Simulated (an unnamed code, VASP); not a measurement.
# Cross-check of Ta (Ta strained to the junction's net) between VASP and the unnamed code

Aim: how closely do two programs agree when they are given the same cell, functional and k mesh? The structure shown is the end of the unnamed-code relaxation below.

Program: the unnamed code. Level of theory: plane waves, with VASP 6.6.1 beside it; PBE. Results are calculated unless marked as measured.

**1. Set-up**

The structure is tetragonal, space group I4/mmm (No. 139). Conventional cell: a = 3.253 Å, b = 3.253 Å, c = 3.411 Å, α = 90.00°, β = 90.00°, γ = 90.00°. Nearest to Ta lie 8 Ta at 2.86 Å.

**2. The unnamed code: relaxation, PBE**

The unnamed code runs on its default PAW (the set named soft_2) files.

This run makes the geometry at which the two programs are then compared.

Contents of input.yaml:

```yaml
crystal:
  lattice:
    - [3.253, 0.0, 0.0]
    - [0.0, 3.253, 0.0]
    - [0.0, 0.0, 3.3499]
  atoms:
    - { symbol: Ta, position: [0.0, 0.0, 0.0] }
    - { symbol: Ta, position: [0.5, 0.5, 0.5] }
kpoints:
  mp_grid: { grid: [10, 10, 9] }
scf:
  occupations: { method: fermi_dirac, width: 0.1 }
  max_iter: 150
hamiltonian:
  xc: pbe
relax:
  f_tol: 0.01
  max_steps: 40
  cell: { fix: [a, b, angles] }
```

Started as:

```bash
> dft run input.yaml --threads 4 --pin off --max-ram 10240MiB --backend cpu --events-out ev --progress --plain --runs-dir out
```

Numbers of over 12 decimals in the logs are rounded to 6 here.

Log:

```text
Engine: dft, aarch64-unknown-linux-gnu
Pseudopotentials: kind: paw
Pseudopotential: Ta, paw, valence charge 13, recommended cutoff 420 eV (normal), Ta.paw
Functional definition: PBE
  parameter kappa = 0.804
  parameter beta = 0.066725
  exchange = pbe_x(kappa = kappa, mu = beta*pi^2/3)
  correlation = pbe_c(beta = beta)
Crystal: 2 atoms, lattice volume = 35.449 Å³
Basis set: ecut = 420 eV, 707 PW (Γ), exchange–correlation on 48×48×48 points (8 copies of the dense FFT grid, shifted against one another)
Bands: 17, of which v1, the nominal top of the filled ones, is band 13 counted from 1 (12 counted from 0)
Symmetry: 32 space group operations
Space group: I4/mmm (ITA 139), of the structure as read, at distance tolerance 3.3e-5 Å
k-points: 105 of 900
Non-local potential: Ta, projectors of the file, l = 0: 3, l = 1: 2, l = 2: 2, l = 3: 1
PAW form: soft (Blöchl's): semilocal exchange-correlation on the pseudo side does not see the compensation charge
PAW one-centre angular grid: Ta, 590 points (default); XC on 64 Gauss nodes
Initial density: superposition of atomic densities (neutral atoms: chi_scale 0, normalization atom), corrected by the library's trained network
Initial wavefunctions: pseudopotential atomic-orbital guess
Functional: x = pbe(κ = 0.804, μ = 0.219515), c = pbe(β = 0.066725)
SCF iter   1: F=—  HF=-19864.510104 eV  |F-HF|=—  |Δ(HF+E_count)|=         —  Δρ=2.16e-3  dr2=4.46e-4  ethr=1.77e-3  ⟨swp⟩=5.1  Hψ=7812  notcnv=0
preconditioner: auto → none  [metal: Δε(μ)=0.015 eV  Ē_g=5.039 eV  σ=0.100 eV  W_gap=0.04  n_scr=6 (ndim 8)  ℏωp=19.7 eV  f_vac=0.000  D(μ)=2.79/eV (n_scr^D=28)  sad-step TF]
SCF iter   2: F=—  HF=-19864.510597 eV  |F-HF|=—  |Δ(HF+E_count)|=   4.94e-4  Δρ=1.21e-3  dr2=1.90e-4  ethr=1.71e-6  ⟨swp⟩=2.6  Hψ=4023  notcnv=0
SCF iter   3: F=—  HF=-19864.510759 eV  |F-HF|=—  |Δ(HF+E_count)|=   1.62e-4  Δρ=4.04e-4  dr2=3.74e-5  ethr=7.29e-7  ⟨swp⟩=2.0  Hψ=3105  notcnv=0
SCF iter   4: F=—  HF=-19864.510742 eV  |F-HF|=—  |Δ(HF+E_count)|=   1.74e-5  Δρ=1.60e-4  dr2=4.38e-6  ethr=1.44e-7  ⟨swp⟩=2.9  Hψ=3171  notcnv=0
iter 5 did not close the SCF: its close was put off for the readings that it lacked (scf_convergence_deferred on its scf_iter line)
SCF iter   5: F=-19864.510740 eV  HF=-19864.510740 eV  |F-HF|=5.86e-9  |Δ(HF+E_count)|=   1.74e-6  Δρ=2.82e-5  dr2=8.27e-8  ethr=1.68e-8  ⟨swp⟩=2.1  Hψ=3040  notcnv=0
SCF iter   6: F=-19864.510740 eV  HF=-19864.510740 eV  |F-HF|=1.82e-10  |Δ(HF+E_count)|=   1.30e-8  Δρ=1.31e-6  dr2=2.70e-10  ethr=3.18e-10  ⟨swp⟩=2.1  Hψ=5928  notcnv=0
SCF 1 converged in 6 iterations: F = -19864.510740 eV  dr2 = 2.70e-10
  greatest PAW one-centre occupation: 1.000 electrons in one spin orbital (limit 2), on the Ta atom at site 1 (counted from 0), in its partial waves of l = 0
relax step   1: F+E_penalty+E_count = -19864.51073998 eV  Δ(F+E_penalty+E_count) = +0.000e0 eV  max|allowed force component| = 7.396e-31 eV/Å  Δτ_max = 0.0000 Å  P = +6.935 GPa  Ω = 35.449 Å³  fix = [a, b, alpha, beta, gamma]  reactions: a +7.994, b +7.994 GPa  (6 SCF iters, dr2 threshold 1.00e-7 eV, accepted)
[...]
relax step   2: F+E_penalty+E_count = -19864.49484037 eV  Δ(F+E_penalty+E_count) = +1.590e-2 eV  max|allowed force component| = 5.004e-30 eV/Å  Δτ_max = 0.0000 Å  P = -2.357 GPa  Ω = 37.177 Å³  energy of the carried Pulay correction = -6.123e-4 eV  fix = [a, b, alpha, beta, gamma]  (6 SCF iters, dr2 threshold 2.00e-7 eV, rejected (line search))
[...]
relax step   3: F+E_penalty+E_count = -19864.51996250 eV  Δ(F+E_penalty+E_count) = -9.223e-3 eV  max|allowed force component| = 2.293e-30 eV/Å  Δτ_max = 0.0000 Å  P = +2.893 GPa  Ω = 36.145 Å³  energy of the carried Pulay correction = -2.503e-4 eV  fix = [a, b, alpha, beta, gamma]  reactions: a +4.523, b +4.523 GPa  (6 SCF iters, accepted)
[...]
relax step   4: F+E_penalty+E_count = -19864.52003894 eV  Δ(F+E_penalty+E_count) = -7.644e-5 eV  max|allowed force component| = 1.726e-31 eV/Å  Δτ_max = 0.0000 Å  P = +3.165 GPa  Ω = 36.096 Å³  energy of the carried Pulay correction = -2.328e-4 eV  fix = [a, b, alpha, beta, gamma]  reactions: a +4.756, b +4.756 GPa  (6 SCF iters, dr2 threshold 2.00e-7 eV, accepted)
[...]
relax step   5: F+E_penalty+E_count = -19864.52030505 eV  Δ(F+E_penalty+E_count) = -2.661e-4 eV  max|allowed force component| = 6.409e-31 eV/Å  Δτ_max = 0.0000 Å  P = +3.174 GPa  Ω = 36.096 Å³  fix = [a, b, alpha, beta, gamma]  reactions: a +4.760, b +4.760 GPa  stress off target by 1.27e-3 GPa on what of the cell is left free  SCF on the basis re-selected at this cell (its energy is not comparable with the rows above)  (8 SCF iters)
basis re-selected at this cell: Δ(F+E_penalty+E_count) = -2.661e-4 eV, ΔP = +0.009 GPa vs the last step (what re-selecting the basis moved, of the pressure what is left beyond the Pulay correction that the steps carried, after the strain that the cell walked since its last selection, with what the two solves' SCF thresholds leave and, on support functions, any second-order correction that the steps lacked; it is no m [...]
SCF converged after 8 iterations
Free energy (F): -19864.520305 eV
Harris-Foulkes:  -19864.520305 eV  (|F-HF|=3.64e-12)
Internal energy: -19864.430211 eV  (E = F + TS)
E sigma→0 (E₀):  -19864.475258 eV
Entropy (-TS):   -0.090094 eV (-45.047 meV/atom)
Fermi energy:    18.615654 eV
--- Per-component energies (eV) ---
  E_band       = -207.708644
  E_kinetic    = 732.322771
  E_local      = -1097.356850  (includes V_loc(G=0)·N_el)
  E_nonlocal   = 29.727112
  E_hartree    = 380.976396
  E_xc         = -437.054228
  E_vxc        = -408.275313  (∫ρ·V_xc dr)
  E_paw        = -16793.361642  (= ΣΔE_a)
  E_vpaw       = -226.079441  (= ΣTr[D̂ρ^β])
  E_aug_tail   = 0.000285  (compensation charges beyond the density's cutoff)
  E_ewald      = -2679.684055
  E_smearing   = -0.090094  (= −TS)
  E_closure    = 0.000000  (closes the sum)
  Σ components = -19864.520305   (vs F -19864.520305, Δ=0.00e0)
--- Forces (eV/Å), atoms counted from 1 ---
  atom   1  Ta     0.00000000     0.00000000     0.00000000
  atom   2  Ta     0.00000000     0.00000000     0.00000000
  max |Σ_I F_I| component: 1.97e-30 eV/Å
--- Stress (GPa, compression-positive) ---
        4.760148      -0.000000       0.000000
       -0.000000       4.760148       0.000000
        0.000000       0.000000       0.001265
  P = ⅓ Tr σ = 3.1739 GPa (31.739 kbar)
--- Relaxed structure (4 steps of the walk, 3 accepted, 1 SCFs on fresh bases) ---
  F+E_penalty+E_count = -19864.52030505 eV   max|allowed force component| = 6.409e-31 eV/Å   (the final SCF, on the basis selected at the relaxed cell)
  cell:  # Å, volume = 36.0956 Å³
    - [3.253, 0, 0.0]
    - [0, 3.253, 0.0]
    - [0.0, 0.0, 3.411030]
  atoms:
    - { symbol: Ta, position: [0.0, 0.0, 0.0] }
    - { symbol: Ta, position: [0.5, 0.5, 0.5] }
```

Elapsed: 3.2 s, on 4 threads of Arm Neoverse V2, shared host; peak memory 0.27 GiB.

Reading the cycles: dr2 is the Hartree energy of the density residual (eV), the measure of convergence; HF is the Harris–Foulkes estimate of the energy, which meets the free energy F at convergence.

**3. VASP: single point, PBE**

The same cell, functional, mesh and smearing now go to VASP, with its own data sets.

Lines of VASP's logs that name or quote its potential files are left out.

Contents of INCAR:

```
SYSTEM = Ta
PREC = Accurate
ENCUT = 500
EDIFF = 1E-06
NELM = 120
ISMEAR = -1
SIGMA = 0.1
LREAL = .FALSE.
ALGO = Normal
GGA = PE
NBANDS = 17
LASPH = .TRUE.
LORBIT = 11
LWAVE = .FALSE.
LCHARG = .FALSE.
ISIF = 2
GGA_COMPAT = .FALSE.
```

Contents of POSCAR:

```
Ta
1.0
    3.2530000000      0.0000000000      0.0000000000
    0.0000000000      3.2530000000      0.0000000000
    0.0000000000      0.0000000000      3.4110299987
Ta
2
Direct
    0.0000000000      0.0000000000      0.0000000000
    0.5000000000      0.5000000000      0.5000000000
```

Contents of KPOINTS:

```
Automatic mesh
0
Gamma
10 10 9
0 0 0
```

PAW data sets: Ta_pv (PBE family, release 64).

Started as:

```bash
> mpirun -np 1 vasp_std
```

Log:

```text
[banner, memory and clock lines left out]
running    1 mpi-ranks, on    1 nodes
 distrk:  each k-point on    1 cores,    1 groups
 distr:  one band on    1 cores,    1 groups

 POSCAR found type information on POSCAR Ta
 POSCAR found :  1 types and       2 ions
 LDA part: xc-table for (Slater+PW92), standard interpolation
 POSCAR, INCAR and KPOINTS ok, starting setup
 FFT: planning ... GRIDC
 FFT: planning ... GRID_SOFT
 FFT: planning ... GRID
 WAVECAR not read
 entering main loop
       N       E                     dE             d eps       ncg     rms          rms(c)
DAV:   1     0.163568155286E+03    0.16357E+03   -0.12347E+04  3570   0.129E+03
DAV:   2    -0.208225199568E+02   -0.18439E+03   -0.18163E+03  4487   0.361E+02
DAV:   3    -0.245388826652E+02   -0.37164E+01   -0.36684E+01  4368   0.491E+01
DAV:   4    -0.245677103728E+02   -0.28828E-01   -0.28752E-01  4314   0.431E+00
DAV:   5    -0.245679259864E+02   -0.21561E-03   -0.21557E-03  4278   0.354E-01    0.190E+01
DAV:   6    -0.238601695670E+02    0.70776E+00   -0.77315E-01  3974   0.815E+00    0.932E+00
DAV:   7    -0.236457722454E+02    0.21440E+00   -0.67471E-01  4223   0.720E+00    0.520E-01
DAV:   8    -0.236435735212E+02    0.21987E-02   -0.12608E-02  3979   0.102E+00    0.177E-01
DAV:   9    -0.236434821592E+02    0.91362E-04   -0.42456E-04  4363   0.198E-01    0.413E-02
DAV:  10    -0.236434684143E+02    0.13745E-04   -0.30825E-05  4369   0.565E-02    0.148E-02
DAV:  11    -0.236434678312E+02    0.58312E-06   -0.33224E-06  3677   0.177E-02
   1 F= -.23643468E+02 E0= -.23598396E+02  d E =-.901434E-01
```

OUTCAR, selected parts (step 3):

```text
ion  position               nearest neighbor table
   1  0.000  0.000  0.000-   2 2.86   2 2.86   2 2.86   2 2.86   2 2.86   2 2.86   2 2.86   2 2.86

  LATTYP: Found a simple tetragonal cell.
 ALAT       =     3.2530000000
 C/A-ratio  =     1.0485797721

 Subroutine GETGRP returns: Found 16 space group operations
 (whereof 16 operations were pure point group operations)

The static configuration has the point symmetry D_4h.

 Found    105 irreducible k-points:

   k-points           NKPTS =    105   k-points in BZ     NKDIM =    105   number of bands    NBANDS=     17

   dimension x,y,z NGX =    24 NGY =   24 NGZ =   28
   dimension x,y,z NGXF=    48 NGYF=   48 NGZF=   56

   ENCUT  =  500.0 eV  36.75 Ry    6.06 a.u.   5.93  5.93  6.22*2*pi/ulx,y,z

   NELECT =      22.0000    total number of electrons

 k-points in reciprocal lattice and weights: Automatic mesh
   0.00000000  0.00000000  0.00000000       0.001
   0.10000000  0.00000000  0.00000000       0.004
   0.20000000  0.00000000  0.00000000       0.004
   0.30000000  0.00000000  0.00000000       0.004
   0.40000000  0.00000000  0.00000000       0.004
   0.50000000  0.00000000  0.00000000       0.002
   0.10000000  0.10000000  0.00000000       0.004
   0.20000000  0.10000000  0.00000000       0.009
   0.30000000  0.10000000  0.00000000       0.009
[...]
0.50000000  0.40000000  0.44444444       0.009
   0.50000000  0.50000000  0.44444444       0.002

 average (electrostatic) potential at core
       1 -36.4589       2 -36.4589

 E-fermi :   5.4870

 k-point     1 :       0.0000    0.0000    0.0000
  band No.  band energies     occupation
    ...
      5     -27.6065      2.00000
      6     -27.6065      2.00000
      7      -2.4385      2.00000
      8       1.6071      2.00000
      9       1.7555      2.00000
     10       6.0338      0.00841
     11       6.0338      0.00841
     12       6.6148      0.00003
     13       9.0499      0.00000
     14       9.8432      0.00000
    ...

 k-point     2 :       0.1000    0.0000    0.0000
  band No.  band energies     occupation
    ...
      5     -27.6357      2.00000
      6     -27.6243      2.00000
      7      -2.2079      2.00000
      8       1.7467      2.00000
      9       1.9208      2.00000
     10       5.9840      0.01380
     11       6.1433      0.00282
     12       6.5581      0.00004
     13       8.9927      0.00000
     14       9.6715      0.00000
    ...

 k-point     3 :       0.2000    0.0000    0.0000
  band No.  band energies     occupation
    ...
      5     -27.6959      2.00000
      6     -27.6761      2.00000
      7      -1.5457      2.00000
      8       2.1292      2.00000
      9       2.3604      2.00000
     10       5.8854      0.03656
     11       6.4407      0.00014
     12       6.4685      0.00011
     13       8.2402      0.00000
     14       9.3370      0.00000
    ...

  Total        1.0972818      1.0972818      0.0279367      0.0000000      0.0000000      0.0000000
  in kB       48.7051714     48.7051714      1.2400295      0.0000000      0.0000000      0.0000000
  external PRESSURE =      32.8834574 kB  Pullay stress =       0.0000000 kB

  energy-cutoff  :      500.00
  volume of cell :       36.10
      direct lattice vectors                 reciprocal lattice vectors
     3.253000000  0.000000000  0.000000000     0.307408546  0.000000000  0.000000000
     0.000000000  3.253000000  0.000000000     0.000000000  0.307408546  0.000000000
     0.000000000  0.000000000  3.411029999     0.000000000  0.000000000  0.293166580

 POSITION                                       TOTAL-FORCE (eV/Angst)
 -----------------------------------------------------------------------------------
      0.00000      0.00000      0.00000        -0.000000      0.000000      0.000000
      1.62650      1.62650      1.70551         0.000000     -0.000000     -0.000000
 -----------------------------------------------------------------------------------
    total drift:                                0.000000      0.000000     -0.000000

  FREE ENERGIE OF THE ION-ELECTRON SYSTEM (eV)
  ---------------------------------------------------
  free  energy   TOTEN  =       -23.6434678312 eV

  energy  without entropy=      -23.5533244025  energy(sigma->0) =      -23.59839612

 total charge
# of ion       s       p       d       tot
------------------------------------------
    1        0.372   6.171   2.388   8.930
    2        0.372   6.171   2.388   8.930
--------------------------------------------------
tot          0.743  12.342   4.775  17.860

[... 3 further parts left out ...]
```

The run ends at a pressure of 3.29 GPa.

**4. Comparison**

Known differences besides the potentials themselves: the data sets hold 26 valence electrons in the unnamed code (on its default PAW (the set named soft_2) files) and 22 in VASP; the cutoff is 420 eV in the unnamed code and 500 eV in VASP; the unnamed code's pressure holds a Pulay correction, VASP's none. Total energies have different zeros and are not compared.

Compared:

```csv
quantity,unnamed code,VASP,difference
pressure (GPa),3.17,3.29,-0.11
```

**5. Outcome**

| Item | Value |
| --- | --- |
| difference in pressure (single point, PBE) | -0.11 GPa |

The difference in pressure is -0.11 GPa (single point, PBE), within the 1 GPa picked in this series as the mark of a large difference. The data sets hold unlike numbers of valence electrons (26 in the unnamed code and 22 in VASP), so part of the differences may come from the potentials. Such differences can come from data sets, numerical settings and the points named under the comparisons, not from the functional's error against experiment.

[Lines on the potential files, build, host, timing and source positions are cut from VASP's logs without a mark.]

[Logs are printed without paths, hosts, clocks, repeated set-up lines and the standing remarks that a program may print on its own settings, such as how far it seeks lower states.]

[Hosts, paths, dates, database ids (printed as entryN), source tags and the programs' standing remarks are cut or masked in the printed files.]

[VASP runs that did not converge can be left out without a line of their own.]
